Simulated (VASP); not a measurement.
Input of a VASP 6.6.1 run:

INCAR

```
SYSTEM = CeN
PREC     = Accurate       ! precision mode
ENCUT    = 520            ! plane-wave cutoff, eV
EDIFF    = 1E-6           ! SCF threshold, eV
ISMEAR   = 0              ! smearing method
SIGMA    = 0.05           ! smearing width, eV
LREAL    = .FALSE.        ! projectors in reciprocal space
LASPH    = .TRUE.         ! aspherical terms in the spheres
NELM     = 120            ! most SCF steps
ALGO     = Normal         ! electronic algorithm
ISIF     = 2              ! what is computed and relaxed
LWAVE    = .FALSE.        ! write WAVECAR
LCHARG   = .FALSE.        ! write CHGCAR
ISPIN    = 2              ! spin polarisation
MAGMOM   = 1 0            ! initial moments
LORBIT   = 11             ! projections on sites
NUPDOWN  = 1              ! fixed moment
LMAXMIX  = 6              ! l up to which the mixer works
LDAU     = .TRUE.         ! DFT+U
LDAUTYPE = 2            
LDAUL    = 3 -1           ! shell
LDAUU    = 7 0            ! U, eV
LDAUJ    = 0 0          
LDAUPRINT= 1            
GGA      = PS             ! functional
```

KPOINTS

```
Automatic mesh
0
G
  6 6 6
  0 0 0
```

Contents of POSCAR:

```
CeN
1.0
    3.4222326400      0.0000000000      0.0000000000
   -1.7111163200      2.9637404100      0.0000000000
    0.0000000000      0.0000000000      3.3399295100
Ce N
1 1
Direct
    0.0000000000      0.0000000000      0.0000000000
    0.6666666667      0.3333333333      0.5000000000
```

Potentials or basis: VASP PAW PBE potentials, release 64 (Ce, N).

Launch:

```bash
$ cat potpaw_PBE.64/Ce/POTCAR potpaw_PBE.64/N/POTCAR > POTCAR
$ mpirun -np 1 vasp_std > vasp.out
```

Problem. Estimate the pressure.

Solution. 0.5 GPa.

Eigenvalues of the final occupation matrices:
```csv
site,spin,trace,eigenvalues
site 1 f,1,1.03,0.00 0.01 0.01 0.01 0.01 0.01 0.97
site 1 f,2,0.06,0.00 0.00 0.01 0.01 0.01 0.01 0.01
```

Caveat: the magnetic or orbital state may not be the lowest; the PAW data sets were made with another functional, which shifts forces and pressure a little; spin-orbit coupling is left out, which moves the levels of the heavy elements; the total moment is fixed, so each spin has its own Fermi level. The state reached can hang on the start; a lower one may exist.

The PBEsol+U single point behind this (2 atoms in its input) took 40 s on one MPI rank of Intel Xeon 6975P-C (Granite Rapids). The host was shared with other jobs.
